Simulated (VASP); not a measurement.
Input:

```xyz
2
Lattice="0.0000 2.0482 2.0482 2.0482 0.0000 2.0482 2.0482 2.0482 0.0000" Properties=species:S:1:pos:R:3 pbc="T T T"
V      0.0000     0.0000     0.0000
N      2.0482     2.0482     2.0482
```

Level of theory: SCAN meta-GGA, VASP's PBE PAW potentials (set 64) (plane waves; VASP). Settings: 520 eV cut-off, 17×17×17 Γ-centred mesh, tetrahedra with Blöchl corrections, potentials V_sv N.

**Question.** Give the energies of bands 6 to 12 at the high-symmetry points, in eV from the Fermi level.

**Answer.** 
| band | Γ | X | U | L | W |
|---|---|---|---|---|---|
| 6 | -2.50 | -7.14 | -6.97 | -9.46 | -6.66 |
| 7 | -2.50 | -4.01 | -6.97 | -6.54 | -6.66 |
| 8 | -2.50 | -4.01 | -5.44 | -6.54 | -6.42 |
| 9 | -1.61 | -3.99 | -1.24 | 0.64 | 0.14 |
| 10 | -1.61 | 0.63 | 0.91 | 0.65 | 0.14 |
| 11 | -1.61 | 1.28 | 1.38 | 1.57 | 1.29 |
| 12 | -0.40 | 1.29 | 2.90 | 5.38 | 2.38 |

It has no gap at this level: it comes out as a metal or semimetal.

The compound is VN in the rock salt structure, which distorts at low temperature. It was relaxed first. The run is not spin-polarised, so no magnetic state was tried. VASP warned that the highest band is occupied, so more bands are needed.
